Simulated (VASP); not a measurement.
OSZICAR of a VASP run on Tm (hcp):

### OSZICAR
```
       N       E                     dE             d eps       ncg     rms          rms(c)
DAV:   1     0.531037880838E+02    0.53104E+02   -0.75031E+03  6448   0.108E+03
DAV:   2    -0.509970258114E+01   -0.58203E+02   -0.57102E+02  6710   0.345E+02
DAV:   3    -0.883171165997E+01   -0.37320E+01   -0.33983E+01 10529   0.543E+01
DAV:   4    -0.893189427999E+01   -0.10018E+00   -0.97555E-01 10146   0.735E+00
DAV:   5    -0.893309518522E+01   -0.12009E-02   -0.11964E-02  8957   0.698E-01    0.233E+01
DAV:   6    -0.892820437163E+01    0.48908E-02   -0.33101E-02  9810   0.217E+00    0.139E+01
DAV:   7    -0.894109523229E+01   -0.12891E-01   -0.58461E-02  9551   0.282E+00    0.378E-01
DAV:   8    -0.894084703046E+01    0.24820E-03   -0.33692E-03  8232   0.524E-01    0.896E-02
DAV:   9    -0.894086403362E+01   -0.17003E-04   -0.25300E-04 10400   0.168E-01    0.313E-02
DAV:  10    -0.894085697309E+01    0.70605E-05   -0.29570E-05  9072   0.499E-02    0.399E-02
DAV:  11    -0.894085764905E+01   -0.67596E-06   -0.32960E-06  6939   0.176E-02
   1 F= -.89408576E+01 E0= -.89413047E+01  d E =0.134128E-02
```

Task: Which electronic solver shows in the log?

Result: It is blocked Davidson (ALGO = Normal, or the opening steps of other solvers). The INCAR had ALGO = Normal.

Task: Can the final energy be trusted as converged?

Result: The run converged. It stopped with EDIFF = 1E-6, NELM = 100 (PBE GGA, plane waves, VASP's PBE PAW potentials (set 64)). The 4f electrons are frozen in the core of the lanthanide potential, so the 4f levels and their magnetism are missing.

The crystal is Tm in a distorted hcp structure. The cell is slightly strained from hexagonal and was not relaxed at this level, and atoms are displaced from their ideal sites.
